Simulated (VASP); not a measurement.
These are PBEsol GGA, VASP's PBE PAW potentials (set 64) (plane waves; VASP) values and carry that method's errors.

VASP input:

### INCAR
```
# general
SYSTEM =CrO2
PREC   =Accurate
ENCUT  =400
LREAL  =.FALSE.
LASPH  =.TRUE.

# electronic loop
EDIFF  =1E-6
NELM   =100
ALGO   =Normal
LMAXMIX=4

# smearing
ISMEAR =0
SIGMA  =0.272

# functional
GGA    =PS

# spin
ISPIN  =2

# ions
ISIF   =2

# output
LWAVE  =.FALSE.
LCHARG =.FALSE.
LORBIT =11
```

File KPOINTS:
```
Regular mesh
0
Gamma
  4 4 5
0 0 0
```

POSCAR:
```
CrO2
1
    4.4480500000     0.0000000000     0.0000000000
    0.0000000000     4.5292400000     0.0000000000
    0.0000000000     0.0000000000     2.9859600000
Cr O
2 4
Direct
  0.4937980000   0.5061570000   0.5009660000
  0.0040070000  -0.0078040000  -0.0038890000
  0.7841250000   0.1944340000   0.4977190000
  0.2029400000   0.8153100000   0.4957360000
  0.3032140000   0.3112740000  -0.0123720000
  0.7119160000   0.6806290000   0.0218390000
```

POTCAR, in this order: Cr_pv O (PBE.64 set). Program: vasp_std. The INCAR's line for the spin-polarised start is left out here.

At this cut-off the stress carries a Pulay error, which pulls relaxed volumes low. The run has a spin-polarised start. Other spin orders were not tried in this run.

Question: What does the run give for the energy per atom (σ→0), cell moment, pressure, largest force, band gap (on the k-mesh)?

Answer: 
```
Property                                                     Value
------------------------  ----------------------------------------
energy per atom (σ→0)                               -8783 meV/atom
cell moment                                                4.00 μB
band gap (on the k-mesh)  none (metal, semimetal or under 0.01 eV)
pressure                                                -23.97 GPa
largest force                                           1.323 eV/Å
```

OSZICAR:
```
...
DAV:  13    -0.527327868759E+02   -0.16833E-02   -0.15087E-02  5970   0.108E+00    0.509E-01
DAV:  14    -0.527326038078E+02    0.18307E-03   -0.22775E-03  6618   0.356E-01    0.223E-01
DAV:  15    -0.527326243940E+02   -0.20586E-04   -0.41096E-04  6861   0.213E-01    0.758E-02
DAV:  16    -0.527326318724E+02   -0.74784E-05   -0.89801E-05  6538   0.786E-02    0.417E-02
DAV:  17    -0.527326380610E+02   -0.61886E-05   -0.23130E-05  6389   0.404E-02    0.229E-02
DAV:  18    -0.527326365508E+02    0.15101E-05   -0.78389E-06  6439   0.262E-02    0.871E-03
DAV:  19    -0.527326364573E+02    0.93513E-07   -0.24748E-06  4189   0.153E-02
   1 F= -.52732636E+02 E0= -.52696967E+02  d E =-.713385E-01  mag=     4.0002
```

The structure comes from a computed database's CrO2 entry (Pnnm); how it stands against other phases isn't given here. The cell was not relaxed at this level, atoms are displaced from their ideal sites. The k-mesh is coarse (spacing up to 0.42 per Å, 2π included), so the numbers may not be converged in it.
